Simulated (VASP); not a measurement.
These are PBE GGA, VASP's PBE PAW potentials (set 64) (plane waves; VASP) values and carry that method's errors.

The input files of a VASP run:

File KPOINTS:
```
Automatic
0
gamma
  7 7 7
0 0 0
```

**POSCAR**
```
TlBr
1
    4.0877457940     0.0000000000     0.0000000000
    0.0000000000     4.0877457940     0.0000000000
    0.0000000000     0.0000000000     4.0877457940
Tl Br
1 1
Direct
  0.0000000000   0.0000000000   0.0000000000
  0.5000000000   0.5000000000   0.5000000000
```

INCAR:
```
SYSTEM = TlBr
PREC = Accurate; ENCUT = 520; LREAL = F
LASPH = T
EDIFF = 1E-7; NELM = 100; ALGO = Normal
LMAXMIX = 4
ISMEAR = 0; SIGMA = 0.05
GGA = PE
ISIF = 2
LWAVE = F; LCHARG = F
```

POTCAR, in this order: Tl_d Br (PBE.64 set). Program: vasp_std.

Output of the run:

File OSZICAR:
```
       N       E                     dE             d eps       ncg     rms          rms(c)
DAV:   1     0.945282623197E+02    0.94528E+02   -0.96741E+03   576   0.122E+03
DAV:   2    -0.186874635580E+01   -0.96397E+02   -0.93924E+02   716   0.245E+02
DAV:   3    -0.584464552961E+01   -0.39759E+01   -0.39703E+01   620   0.436E+01
DAV:   4    -0.586662239462E+01   -0.21977E-01   -0.21976E-01   662   0.403E+00
DAV:   5    -0.586681797731E+01   -0.19558E-03   -0.19558E-03   632   0.373E-01    0.247E+00
DAV:   6    -0.557420427400E+01    0.29261E+00   -0.50986E-01   626   0.382E+00    0.143E+00
DAV:   7    -0.554228032185E+01    0.31924E-01   -0.17491E-01   590   0.196E+00    0.812E-01
DAV:   8    -0.554317461393E+01   -0.89429E-03   -0.22183E-02   596   0.106E+00    0.144E-01
DAV:   9    -0.554284108599E+01    0.33353E-03   -0.23850E-03   668   0.268E-01    0.876E-02
DAV:  10    -0.554302834023E+01   -0.18725E-03   -0.48556E-04   584   0.121E-01    0.280E-02
DAV:  11    -0.554302016009E+01    0.81801E-05   -0.58017E-05   626   0.531E-02    0.630E-03
DAV:  12    -0.554302137141E+01   -0.12113E-05   -0.42719E-06   614   0.143E-02    0.260E-03
DAV:  13    -0.554302149640E+01   -0.12499E-06   -0.28607E-07   636   0.351E-03    0.892E-04
DAV:  14    -0.554302157635E+01   -0.79956E-07   -0.40370E-08   346   0.127E-03
   1 F= -.55430216E+01 E0= -.55430216E+01  d E =-.229645E-12
```

File OUTCAR:
```
------------------------ aborting loop because EDIFF is reached ----------------------------------------
  FORCE on cell =-STRESS in cart. coord.  units (eV):
  Direction    XX          YY          ZZ          XY          YZ          ZX
  --------------------------------------------------------------------------------------
  Total       -0.2165320     -0.2165320     -0.2165320      0.0000000      0.0000000     -0.0000000
  in kB       -5.0790319     -5.0790319     -5.0790319      0.0000000      0.0000000     -0.0000000
  external PRESSURE =      -5.0790319 kB  Pullay stress =       0.0000000 kB
  volume of cell :       68.30
      direct lattice vectors                 reciprocal lattice vectors
     4.087745794  0.000000000  0.000000000     0.244633607  0.000000000  0.000000000
     0.000000000  4.087745794  0.000000000     0.000000000  0.244633607  0.000000000
     0.000000000  0.000000000  4.087745794     0.000000000  0.000000000  0.244633607
  FREE ENERGIE OF THE ION-ELECTRON SYSTEM (eV)
  ---------------------------------------------------
  free  energy   TOTEN  =        -5.5430215764 eV

  energy  without entropy=       -5.5430215764  energy(sigma->0) =       -5.54302158
```
(Selected blocks of OUTCAR.)

OUTCAR:
```
 val. band max:        1.4414175933   @ k =   0.4286   0.0000   0.0000

 cond. band min:       3.8478399181   @ k =   0.4286   0.0000   0.0000


 Fermi energy:         1.6731947068

 k-point     1 :       0.0000    0.0000    0.0000
  band No.  band energies     occupation
      1     -11.7259      2.00000
      2      -8.4072      2.00000
      3      -8.4072      2.00000
      4      -8.2677      2.00000
      5      -8.2677      2.00000
      6      -8.2677      2.00000
      7      -2.9062      2.00000
      8       0.5920      2.00000
      9       0.5920      2.00000
     10       0.5920      2.00000
     11       8.5190      0.00000
     12       8.5190      0.00000
     13       8.5190      0.00000
     14       8.7832      0.00000

 k-point     2 :       0.1429    0.0000    0.0000
  band No.  band energies     occupation
      1     -11.6934      2.00000
      2      -8.4058      2.00000
      3      -8.3875      2.00000
      4      -8.2761      2.00000
      5      -8.2761      2.00000
      6      -8.2670      2.00000
      7      -3.0202      2.00000
      8       0.6620      2.00000
      9       0.6647      2.00000
     10       0.6647      2.00000
     11       6.9904      0.00000
     12       8.2965      0.00000
     13       8.2965      0.00000
     14       8.9128      0.00000

 k-point     3 :       0.2857    0.0000    0.0000
  band No.  band energies     occupation
      1     -11.6180      2.00000
      2      -8.4027      2.00000
      3      -8.3439      2.00000
      4      -8.2948      2.00000
      5      -8.2948      2.00000
      6      -8.2653      2.00000
      7      -3.2821      2.00000
      8       0.8380      2.00000
      9       0.8380      2.00000
     10       0.9542      2.00000
     11       5.1833      0.00000
     12       7.7945      0.00000
     13       7.7945      0.00000
     14       9.2807      0.00000

 k-point     4 :       0.4286    0.0000    0.0000
  band No.  band energies     occupation
...
```

Unless said otherwise, spin-orbit coupling is left out, though it shifts the bands of the heavy elements here.

The compound is TlBr in the CsCl type structure. This cell is one point of a volume scan, at 1.03 of the reference volume.
